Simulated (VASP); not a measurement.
# Li (Fm-3m) in VASP: notebook

Runs on Li. Level: PBE. Tasks: single point.

Program: VASP 6.6.1. These are calculated values, not measurements. Logs are shortened: lines on timing, memory, paths and dates and some standing lists are left out, and cuts for length are marked.

**1. The crystal as given**

It takes space group Fm-3m (No. 225, cubic). The conventional cell has a = 3.240 Å, b = 3.240 Å, c = 3.240 Å, α = 90.00°, β = 90.00°, γ = 90.00°. Around Li (site symmetry m-3m) lie 12 Li at 2.29 Å.

This isn't the form of Li at room conditions, which is bcc.

**2. Single point, PBE**

Input file INCAR:

```
ALGO = Normal
EDIFF = 1E-6
ENCUT = 520
GGA = PE
ISIF = 2
ISMEAR = -1
LASPH = True
LCHARG = True
LELF = True
LREAL = False
LVHAR = True
LWAVE = False
NBANDS = 8
NELM = 60
PREC = Accurate
SIGMA = 0.08
```

Input file KPOINTS:

```
k-points
0
Gamma
  20 20 20
```

Input file POSCAR:

```
Li
1.0
    0.0000000000      1.6202409366      1.6202409366
    1.6202409366      0.0000000000      1.6202409366
    1.6202409366      1.6202409366      0.0000000000
Li
1
Direct
    0.0000000000      0.0000000000      0.0000000000
```

Potentials or basis: VASP PAW PBE potentials, release 64 (Li_sv).

Command:

```sh
$ cat potpaw_PBE.64/Li_sv/POTCAR > POTCAR
$ mpirun -np 1 vasp_std > vasp.out
```

OUTCAR:

```text
EDIFF = 1E-6
   ENCUT = 520
   GGA = PE
   ISIF = 2
   ISMEAR = -1
   LASPH = True
   LREAL = False
   NELM = 60
   PREC = Accurate

 ion  position               nearest neighbor table
   1  0.000  0.000  0.000-

  LATTYP: Found a face centered cubic cell.
 ALAT       =     3.2404818732

  Lattice vectors:

 A1 = (   0.0000000000,   1.6202409366,   1.6202409366)
 A2 = (   1.6202409366,   0.0000000000,   1.6202409366)
 A3 = (   1.6202409366,   1.6202409366,   0.0000000000)

Analysis of symmetry for initial positions (statically):
=====================================================================
 Subroutine PRICEL returns:
 Original cell was already a primitive cell.

 Routine SETGRP: Setting up the symmetry group for a
 face centered cubic supercell.

 Subroutine GETGRP returns: Found 48 space group operations
 (whereof 48 operations were pure point group operations)
 out of a pool of 48 trial point group operations.

The static configuration has the point symmetry O_h .

Analysis of symmetry for dynamics (positions and initial velocities):
=====================================================================
 Subroutine PRICEL returns:
 Original cell was already a primitive cell.

 Routine SETGRP: Setting up the symmetry group for a
 face centered cubic supercell.

 Subroutine GETGRP returns: Found 48 space group operations
 (whereof 48 operations were pure point group operations)
 out of a pool of 48 trial point group operations.

The dynamic configuration has the point symmetry O_h .

 Subroutine INISYM returns: Found 48 space group operations
 (whereof 48 operations are pure point group operations),
 and found     1 'primitive' translations

----------------------------------------------------------------------------------------

                                     Primitive cell

  volume of cell :       8.5069

  direct lattice vectors                    reciprocal lattice vectors
     0.000000000  1.620240937  1.620240937    -0.308596079  0.308596079  0.308596079
     1.620240937  0.000000000  1.620240937     0.308596079 -0.308596079  0.308596079
     1.620240937  1.620240937  0.000000000     0.308596079  0.308596079 -0.308596079

  length of vectors
     2.291366707  2.291366707  2.291366707     0.534504088  0.534504088  0.534504088

  position of ions in fractional coordinates (direct lattice)
     0.000000000  0.000000000  0.000000000

  ion indices of the primitive-cell ions
   primitive index   ion index
                 1           1

----------------------------------------------------------------------------------------

 KPOINTS: k-points

Automatic generation of k-mesh.
 Grid dimensions read from file:
 generate k-points for:   20   20   20

 Generating k-lattice:

  Cartesian coordinates                     Fractional coordinates (reciprocal lattice)
    -0.015429804  0.015429804  0.015429804     0.050000000  0.000000000  0.000000000
     0.015429804 -0.015429804  0.015429804     0.000000000  0.050000000  0.000000000
     0.015429804  0.015429804 -0.015429804     0.000000000  0.000000000  0.050000000

  Length of vectors
     0.026725204  0.026725204  0.026725204

  Shift w.r.t. Gamma in fractional coordinates (k-lattice)
     0.000000000  0.000000000  0.000000000

 Subroutine IBZKPT returns following result:
 ===========================================

 Found    256 irreducible k-points:

 Following reciprocal coordinates:
            Coordinates               Weight
  0.000000  0.000000  0.000000      1.000000
  0.050000  0.000000  0.000000      8.000000
  0.100000  0.000000  0.000000      8.000000
  0.150000  0.000000  0.000000      8.000000
  0.200000  0.000000  0.000000      8.000000
  0.250000  0.000000  0.000000      8.000000
[... 16 lines left out ...]
 -0.400000  0.050000  0.000000     24.000000
 -0.350000  0.050000  0.000000     24.000000
 [... further k-points ...]
   k-points           NKPTS =    256   k-points in BZ     NKDIM =    256   number of bands    NBANDS=      8
   number of dos      NEDOS =    301   number of ions     NIONS =      1
   total plane-waves  NPLWV =   5832
   dimension x,y,z NGX =    18 NGY =   18 NGZ =   18
   dimension x,y,z NGXF=    36 NGYF=   36 NGZF=   36
   ions per type =               1
   NGX,Y,Z   is equivalent  to a cutoff of  13.06, 13.06, 13.06 a.u.
   NGXF,Y,Z  is equivalent  to a cutoff of  26.12, 26.12, 26.12 a.u.
 SYSTEM =  unknown system
   PREC   = accura    normal or accurate (medium, high low for compatibility)
   ISTART =      0    job   : 0-new  1-cont  2-samecut
   ICHARG =      2    charge: 1-file 2-atom 10-const
   ISPIN  =      1    spin polarized calculation?
   LNONCOLLINEAR =      F non collinear calculations
   LSORBIT =      F    spin-orbit coupling
   LASPH  =      T    aspherical Exc in radial PAW
   ENCUT  =  520.0 eV  38.22 Ry    6.18 a.u.   4.26  4.26  4.26*2*pi/ulx,y,z
   NELM   =     60;   NELMIN=  2; NELMDL= -5     # of ELM steps
   EDIFF  = 0.1E-05   stopping-criterion for ELM
   LREAL  =      F    real-space projection
   EDIFFG = 0.1E-04   stopping-criterion for IOM
   NSW    =      0    number of steps for IOM
   IBRION =     -1    ionic relax: 0-MD 1-quasi-New 2-CG
   NFREE  =      0    steps in history (QN), initial steepest desc. (CG)
   ISIF   =      2    stress and relaxation
   ISYM   =      2    0-nonsym 1-usesym 2-fastsym
   POTIM  = 0.5000    time-step for ionic-motion
   TEBEG  =    0.0;   TEEND  =   0.0 temperature during run
   PSTRESS=    0.0 pullay stress
   NELECT =       3.0000    total number of electrons
   NUPDOWN=      -1.0000    fix difference up-down
   EMIN   =  10.00;   EMAX   =-10.00  energy-range for DOS
   EFERMI =   0.00;   METHOD = LEGACY
   ISMEAR =    -1;   SIGMA  =   0.08  broadening in eV -4-tet -1-fermi 0-gaus
   EFERMI_NEDOS =   21; number of points for ismear=-14 and -15
   IALGO  =     38    algorithm
   IMIX   =      4    mixing-type and parameters
     AMIX     =   0.40;   BMIX     =  1.00
     AMIX_MAG =   1.60;   BMIX_MAG =  1.00
  volume/ion in A,a.u.               =       8.51        57.41
  Fermi-wavevector in a.u.,A,eV,Ry     =   1.156624  2.185703 18.201599  1.337780
  Thomas-Fermi vector in A             =   2.293243
   LORBIT       =      0    0 simple, 1 ext, 2 COOP (PROOUT), +10 PAW based schemes
   GGA     = PE    functional components
   LHFCALC =     F    Hartree Fock is set to
   AEXX    =    0.0000 exact exchange contribution
   IVDW    =     0    specifies the selected vdW correction
   LEPSILON=     F    determine dielectric tensor
   LRPA    =     F    only Hartree local field effects (RPA)
 non-spin polarized calculation
  energy-cutoff  :      520.00
  volume of cell :        8.51
 maximum number of plane-waves:       259
 NGX is ok and might be reduce to    18
   NGX =  9   NGY =  9   NGZ =  9

 number of electron       2.9999996 magnetization

 Free energy of the ion-electron system (eV)
  ---------------------------------------------------
  ext. energy  EPLUGINS =         0.00000000
  ---------------------------------------------------
  free energy    TOTEN  =        -0.93144085 eV

  energy without entropy =       -0.92454554  energy(sigma->0) =       -0.92799319

 E-fermi :   4.2114     XC(G=0):  -9.5345

 val. band max:        4.2077609064   @ k =  -0.4000   0.1500   0.0000
 cond. band min:       4.2205023875   @ k =  -0.4500   0.1500   0.0500
 fundamental gap:      0.0127414811
 Fermi energy:         4.2114430380

 k-point     1 :       0.0000    0.0000    0.0000
  band No.  band energies     occupation
      1     -41.5495      2.00000
      2       0.2120      2.00000
      3      30.2486      0.00000
      4      30.2486      0.00000
      5      30.2487      0.00000
      6      36.0864      0.00000
      7      36.0864      0.00000
      8      36.0864      0.00000

 k-point     2 :       0.0500    0.0000    0.0000
  band No.  band energies     occupation
      1     -41.5403      2.00000
      2       0.2564      2.00000
      3      29.2169      0.00000
      4      30.0187      0.00000
      5      30.0188      0.00000
      6      35.0890      0.00000
      7      36.4716      0.00000
      8      36.4716      0.00000

 k-point     3 :       0.1000    0.0000    0.0000
  band No.  band energies     occupation
      1     -41.5140      2.00000
      2       0.3894      2.00000
      3      26.8290      0.00000
      4      29.4792      0.00000
      5      29.4792      0.00000
      6      34.9172      0.00000
      7      37.4212      0.00000
      8      37.4212      0.00000

 k-point     4 :       0.1500    0.0000    0.0000
  band No.  band energies     occupation
      1     -41.4734      2.00000
      2       0.6113      2.00000
      3      24.0846      0.00000
      4      28.8574      0.00000
      5      28.8575      0.00000
      6      35.3103      0.00000
      7      38.3674      0.00000
      8      38.3674      0.00000

 k-point     5 :       0.2000    0.0000    0.0000
  band No.  band energies     occupation
      1     -41.4219      2.00000
      2       0.9287      2.00000
      3      21.3903      0.00000
      4      28.2883      0.00000
      5      28.2884      0.00000
      6      35.8381      0.00000
      7      38.1949      0.00000
      8      38.1949      0.00000
[... 177 lines left out ...]
 k-point    22 :      -0.4500    0.0500    0.0000
  band No.  band energies     occupation
      1     -41.1790      2.00000
      2       3.5978      1.99907
      3      11.7364      0.00000
      4      26.3559      0.00000
      5      26.8874      0.00000
      6      31.4938      0.00000
      7      33.4615      0.00000
      8      36.5355      0.00000

 k-point    23 :      -0.4000    0.0500    0.0000
  band No.  band energies     occupation
      1     -41.1997      2.00000
      2       3.2093      1.99999
      3      12.6031      0.00000
      4      26.0918      0.00000
      5      27.3317      0.00000
      6      32.0506      0.00000
      7      33.4781      0.00000
      8      36.9684      0.00000

 k-point    24 :      -0.3500    0.0500    0.0000
  band No.  band energies     occupation
      1     -41.2361      2.00000
      2       2.6568      2.00000
      3      14.0368      0.00000
      4      25.9747      0.00000
      5      27.8038      0.00000
      6      32.8129      0.00000
      7      33.8570      0.00000
      8      37.6302      0.00000

 [... further k-points ...]
[... 5 lines left out ...]
  --------------------------------------------------------------------------------------
  -------------------------------------------------------------------------------------
  Total        2.6935488      2.6935488      2.6935488      0.0000000      0.0000000      0.0000000
  in kB      507.3020724    507.3020724    507.3020724      0.0000000      0.0000000      0.0000000
  external PRESSURE =     507.3020724 kB  Pullay stress =       0.0000000 kB

 VOLUME and BASIS-vectors are now :
 -----------------------------------------------------------------------------
  energy-cutoff  :      520.00
  volume of cell :        8.51
      direct lattice vectors                 reciprocal lattice vectors
     0.000000000  1.620240937  1.620240937    -0.308596079  0.308596079  0.308596079
     1.620240937  0.000000000  1.620240937     0.308596079 -0.308596079  0.308596079
     1.620240937  1.620240937  0.000000000     0.308596079  0.308596079 -0.308596079

 POSITION                                       TOTAL-FORCE (eV/Angst)
 -----------------------------------------------------------------------------------
      0.00000      0.00000      0.00000         0.000000     -0.000000      0.000000
 -----------------------------------------------------------------------------------
    total drift:                                0.000000     -0.000000      0.000000

  FREE ENERGIE OF THE ION-ELECTRON SYSTEM (eV)
  ---------------------------------------------------
  free  energy   TOTEN  =        -0.9314408476 eV

  energy  without entropy=       -0.9245455367  energy(sigma->0) =       -0.92799319
```

Run time: 12 s. Hardware: 1 thread of Intel Xeon 6975P-C, shared host; peak memory 0.12 GiB.

What came out:

* Free energy: -0.9314 eV
* Band gap on the k mesh: none (metal or under the smearing width)

Levels at points of the mesh, in eV from the Fermi level:
```
           k point  band 1  band 2  band 3  band 4  band 5  band 6  band 7
(0.00, 0.00, 0.00)  -45.76   -4.00   26.04   26.04   26.04   31.87   31.87
(0.50, 0.00, 0.00)  -45.39   -0.62    7.40   22.87   22.87   28.79   28.79
(0.50, 0.50, 0.00)  -45.28    2.29    8.94   14.94   14.94   18.17   32.01
```

Caveat: the cutoff is under 1.25 times the usual one of these potentials, so pressure, stress and relaxed cells hold a basis-set (Pulay) error; the pressure on the cell as given is tens of GPa.

(Part 1 of 2 ends here.)
